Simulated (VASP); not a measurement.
Calculation: optB88-vdW, VASP's PBE PAW potentials (set 64) (plane waves; VASP). For the first row: Numerical set-up: 520 eV cut-off, 6×6×3 Γ-centred mesh, Gaussian smearing of 0.050 eV, potentials Mg Sb.

| system | energy (eV/atom) |
|---|---|
| Mg3Sb2 (a-la2o3) | -1.2454 |
| Mg (hcp) | 0.0763 |
| Sb (a7) | -2.1599 |

The references are the elements' solids at the same level; no temperature or zero-point terms are added.  Spin-orbit coupling is left out.

Problem. What is the formation energy per atom of Mg3Sb2?

Solution. The references average (3×(0.0763) + 2×(-2.1599))/5 = -0.8182 eV, so the formation energy is -1.2454 − (-0.8182) = -0.427 eV/atom.
